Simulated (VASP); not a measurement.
CuS, 2 atoms in the cell. Symmetry: F-43m, No. 216, cubic system. The conventional cell has a = 5.638 Å, b = 5.638 Å, c = 5.638 Å, α = 90.00°, β = 90.00°, γ = 90.00°. Cu (site symmetry -43m) has 4 S at 2.44 Å as nearest neighbours. Around S (site symmetry -43m) lie 4 Cu at 2.44 Å. Measurements of this composition are mostly on another form, of space group No. 194.

| Quantity | Value |
| --- | --- |
| Program | VASP 6.6.1 |
| Task | single point |
| Functional | r2SCAN |
| Potentials or basis | VASP PAW PBE potentials, release 64 (Cu, S) |
| Cutoff | 520 eV |
| k mesh | 6 × 6 × 6 |
| Occupations | gaussian, width 0.05 eV |
| Spin | collinear spin, ferromagnetic start |
| Starting moments | [0.6, 0.0] μB |
| Hubbard terms | Cu d U = 3 eV |
| Further INCAR settings | ALGO = Normal; EDIFF = 1e-07; NBANDS = 20 |

Potentials or basis: VASP PAW PBE potentials, release 64 (Cu, S).

The run is started by

```sh
$ cat potpaw_PBE.64/Cu/POTCAR potpaw_PBE.64/S/POTCAR > POTCAR
$ mpirun -np 1 vasp_std > vasp.out
```

Hardware: 1 thread of AMD EPYC 7571, with other jobs on the host.

Problem. How long does it take, and how much memory?

Solution. It took 6.4 min on 1 thread of AMD EPYC 7571 (shared host), peak memory 0.17 GiB. Counts: scf iterations 20, k points 16.
